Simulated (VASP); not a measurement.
```xyz
3
Lattice="1.5850 -2.7453 0.0000 1.5850 2.7453 0.0000 0.0000 0.0000 3.5300" Properties=species:S:1:pos:R:3 pbc="T T T"
Zr     0.0000     0.0000     0.0000
B      1.5850     0.9151     1.7650
B      1.5850    -0.9151     1.7650
```

The base run (VASP): PBE GGA, plane waves, VASP's PBE PAW potentials (set 64). Settings: 520 eV cut-off, 10×10×8 Γ-centred mesh, first-order Methfessel-Paxton smearing of 0.10 eV, potentials Zr_sv B.

The k-point mesh is varied, both in its spacing (KSPACING) and in whether it is centred on Γ (KGAMMA), so the rows don't show the effect of spacing alone. ΔE counts from the most expensive setting. The base run took about 10 core-seconds. The timings are rough (shared machines, no repeats); factors under 2 mean little.

Pressures at a finite cut-off, here 520 eV, hold a Pulay part, which wasn't tested here.

| setting | cost over the base run | electronic steps | ΔE (meV/atom) | pressure (GPa) |
|---|---|---|---|---|
| KGAMMA = .FALSE., KSPACING = 0.8, KPOINTS file removed | about 1/5 | 13 | -10.5 | 0.54 |
| KGAMMA = .TRUE., KSPACING = 0.6, KPOINTS file removed | about 1/4 | 12 | 16.5 | 1.35 |
| KGAMMA = .TRUE., KSPACING = 0.4, KPOINTS file removed | about 1/3 | 12 | 15.1 | 1.32 |
| base run | reference | 12 | 0.5 | 1.14 |
| KGAMMA = .FALSE., KSPACING = 0.25, KPOINTS file removed | within a factor of 2 | 12 | -0.5 | 1.12 |
| KGAMMA = .FALSE., KSPACING = 0.16, KPOINTS file removed | about 2 times | 12 | 0.0 | 1.12 |

Left out are runs that failed, have no time on record or changed the cell.

The compound is ZrB2 in the AlB2 type structure. The cell was not relaxed at this level.
